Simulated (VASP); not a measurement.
Level of theory: PBEsol GGA, VASP's PBE PAW potentials (set 64) (plane waves; VASP).

Input for VASP

File KPOINTS:
```
k-points along high-symmetry lines
15
Line-mode
Reciprocal
  0.000000   0.000000   0.000000 ! GAMMA
 -0.500000  -0.500000   0.000000 ! X

 -0.500000  -0.500000   0.000000 ! X
 -0.375000  -0.375000   0.250000 ! U

 -0.375000  -0.000000   0.375000 ! K
  0.000000   0.000000   0.000000 ! GAMMA

  0.000000   0.000000   0.000000 ! GAMMA
 -0.000000  -0.000000   0.500000 ! L

 -0.000000  -0.000000   0.500000 ! L
 -0.500000  -0.250000   0.250000 ! W

 -0.500000  -0.250000   0.250000 ! W
 -0.500000  -0.500000   0.000000 ! X
```

**POSCAR**
```
HgS
1.0
  0.0000000000   2.9439770392   2.9439770392
  2.9439770392   0.0000000000   2.9439770392
  2.9439770392   2.9439770392   0.0000000000
Hg S
1 1
Direct
  0.0000000000   0.0000000000   0.0000000000
  0.2500000000   0.2500000000   0.2500000000
```

### INCAR
```
SYSTEM = HgS
PREC = Accurate
ENCUT = 400
EDIFF = 1E-7
NELM = 100
ALGO = Normal
LREAL = .FALSE.
LASPH = .TRUE.
ISMEAR = 0
SIGMA = 0.05
GGA = PS
LMAXMIX = 6
LWAVE = .FALSE.
LCHARG = .FALSE.
LORBIT = 11
ICHARG = 11
```

POTCAR, in this order: Hg S (PBE.64 set). Program: vasp_std. Read from the step before: CHGCAR.

The resulting files:

File OUTCAR:
```
 ion  position               nearest neighbor table
   1  0.000  0.000  0.000-   2 2.55   2 2.55   2 2.55   2 2.55
   2  0.250  0.250  0.250-   1 2.55   1 2.55   1 2.55   1 2.55
  LATTYP: Found a face centered cubic cell.
 ALAT       =     5.8879540784
 Subroutine PRICEL returns:
 Original cell was already a primitive cell.
 Subroutine GETGRP returns: Found 24 space group operations
The static configuration has the point symmetry T_d .
The dynamic configuration has the point symmetry T_d .
 Subroutine INISYM returns: Found 24 space group operations
   k-points           NKPTS =     90   k-points in BZ     NKDIM =     90   number of bands    NBANDS=     13
   number of dos      NEDOS =    301   number of ions     NIONS =      2
   total plane-waves  NPLWV =  21952
   dimension x,y,z NGX =    28 NGY =   28 NGZ =   28
   dimension x,y,z NGXF=    56 NGYF=   56 NGZF=   56
   ions per type =               1   1
   PREC   = accura    normal or accurate (medium, high low for compatibility)
   ISTART =      0    job   : 0-new  1-cont  2-samecut
   ICHARG =     11    charge: 1-file 2-atom 10-const
   ISPIN  =      1    spin polarized calculation?
   LNONCOLLINEAR =      F non collinear calculations
   LSORBIT =      F    spin-orbit coupling
   INIWAV =      1    electr: 0-lowe 1-rand  2-diag
   ENCUT  =  400.0 eV  29.40 Ry    5.42 a.u.   6.79  6.79  6.79*2*pi/ulx,y,z
   NELM   =    100;   NELMIN=  2; NELMDL= -5     # of ELM steps
   EDIFF  = 0.1E-06   stopping-criterion for ELM
   LREAL  =      F    real-space projection
   NLSPLINE    = F    spline interpolate recip. space projectors
   LMAXMIX     =    6 max onsite mixed and CHGCAR
   VOSKOWN=      0    Vosko Wilk Nusair interpolation
   EDIFFG = 0.1E-05   stopping-criterion for IOM
   NSW    =      0    number of steps for IOM
   NBLOCK =      1;   KBLOCK =      1    inner block; outer block
   IBRION =     -1    ionic relax: 0-MD 1-quasi-New 2-CG
   NFREE  =      0    steps in history (QN), initial steepest desc. (CG)
   ISIF   =      2    stress and relaxation
   ISYM   =      2    0-nonsym 1-usesym 2-fastsym
   TEIN   =    0.0    initial temperature
   TEBEG  =    0.0;   TEEND  =   0.0 temperature during run
   SMASS  =  -3.00    Nose mass-parameter (am)
   PSTRESS=    0.0 pullay stress
   NELECT =      18.0000    total number of electrons
   EFERMI =   0.00;   METHOD = LEGACY
   ISMEAR =     0;   SIGMA  =   0.05  broadening in eV -4-tet -1-fermi 0-gaus
   IALGO  =     38    algorithm
   LDIAG  =      T    sub-space diagonalisation (order eigenvalues)
   IMIX   =      4    mixing-type and parameters
     AMIX     =   0.40;   BMIX     =  1.00
     AMIX_MAG =   1.60;   BMIX_MAG =  1.00
     AMIN     =   0.10
   GGA     = PS    functional components
   VOSKOWN =     0    Vosko Wilk Nusair interpolation
   LHFCALC =     F    Hartree Fock is set to
   LHFONE  =     F    Hartree Fock one center treatment
   AEXX    =    0.0000 exact exchange contribution
   IVDW    =     0    specifies the selected vdW correction
   LEPSILON=     F    determine dielectric tensor
   LRPA    =     F    only Hartree local field effects (RPA)
  energy-cutoff  :      400.00
  volume of cell :       51.03
      direct lattice vectors                 reciprocal lattice vectors
     0.000000000  2.943977039  2.943977039    -0.169838281  0.169838281  0.169838281
     2.943977039  0.000000000  2.943977039     0.169838281 -0.169838281  0.169838281
     2.943977039  2.943977039  0.000000000     0.169838281  0.169838281 -0.169838281
 k-point     1 :   0.0000 0.0000 0.0000  plane waves:     941
 k-point     2 :  -0.0357-0.0357 0.0000  plane waves:     933
 k-point     3 :  -0.0714-0.0714 0.0000  plane waves:     933
 k-point     4 :  -0.1071-0.1071 0.0000  plane waves:     925
 k-point     5 :  -0.1429-0.1429 0.0000  plane waves:     929
 k-point     6 :  -0.1786-0.1786 0.0000  plane waves:     921
 k-point     7 :  -0.2143-0.2143 0.0000  plane waves:     926
 k-point     8 :  -0.2500-0.2500 0.0000  plane waves:     902
 k-point     9 :  -0.2857-0.2857 0.0000  plane waves:     926
 k-point    10 :  -0.3214-0.3214 0.0000  plane waves:     922
...
```

File OSZICAR:
```
       N       E                     dE             d eps       ncg     rms          rms(c)
DAV:   1     0.971661271382E+02    0.97166E+02   -0.78439E+03  2420   0.102E+03
DAV:   2    -0.742113035024E+00   -0.97908E+02   -0.93502E+02  2810   0.264E+02
DAV:   3    -0.446093480604E+01   -0.37188E+01   -0.36962E+01  2675   0.524E+01
DAV:   4    -0.448757209433E+01   -0.26637E-01   -0.26628E-01  2715   0.457E+00
DAV:   5    -0.448795171953E+01   -0.37963E-03   -0.37962E-03  2725   0.524E-01
DAV:   6    -0.448795962824E+01   -0.79087E-05   -0.79088E-05  2750   0.709E-02
DAV:   7    -0.448795982349E+01   -0.19524E-06   -0.19517E-06  2725   0.105E-02
DAV:   8    -0.448795982820E+01   -0.47096E-08   -0.47542E-08  2054   0.160E-03
   1 F= -.44879598E+01 E0= -.44863501E+01  d E =-.321945E-02
```

### OUTCAR
```
 val. band max:        1.8392409490   @ k =   0.0000   0.0000   0.0000

 cond. band min:       1.9695959763   @ k =   0.0000   0.0000   0.0357



 k-point     1 :       0.0000    0.0000    0.0000
  band No.  band energies     occupation
      1     -11.3212      2.00000
      2      -5.1719      2.00000
      3      -5.1719      2.00000
      4      -5.1719      2.00000
      5      -4.2882      2.00000
      6      -4.2882      2.00000
      7       1.2644      2.00000
      8       1.8392      1.48778
      9       1.8392      1.48778
     10       1.8392      1.48777
     11       7.7990      0.00000
     12       7.7990      0.00000
     13       7.7990      0.00000

 k-point     2 :      -0.0357   -0.0357    0.0000
  band No.  band energies     occupation
      1     -11.3128      2.00000
      2      -5.1731      2.00000
      3      -5.1660      2.00000
      4      -5.1660      2.00000
      5      -4.2909      2.00000
      6      -4.2863      2.00000
      7       1.0808      2.00000
      8       1.8048      1.89676
      9       1.8048      1.89676
     10       2.0316      0.00000
     11       7.7010      0.00000
     12       7.8382      0.00000
     13       7.8382      0.00000

 k-point     3 :      -0.0714   -0.0714    0.0000
  band No.  band energies     occupation
      1     -11.2877      2.00000
      2      -5.1765      2.00000
      3      -5.1486      2.00000
      4      -5.1486      2.00000
      5      -4.2991      2.00000
      6      -4.2807      2.00000
      7       0.7588      2.00000
      8       1.7049      1.99999
      9       1.7049      1.99999
     10       2.3784      0.00000
     11       7.4475      0.00000
     12       7.9531      0.00000
     13       7.9531      0.00000

 k-point     4 :      -0.1071   -0.1071    0.0000
  band No.  band energies     occupation
      1     -11.2471      2.00000
      2      -5.1804      2.00000
      3      -5.1199      2.00000
      4      -5.1199      2.00000
...
```

The density is held fixed in this step, so its total energy and stress have no physical meaning. Unless said otherwise, spin-orbit coupling is left out, though it shifts the bands of the heavy elements here.

The compound is HgS in the zinc blende structure, metacinnabar; cinnabar is the stable form. It was relaxed first.
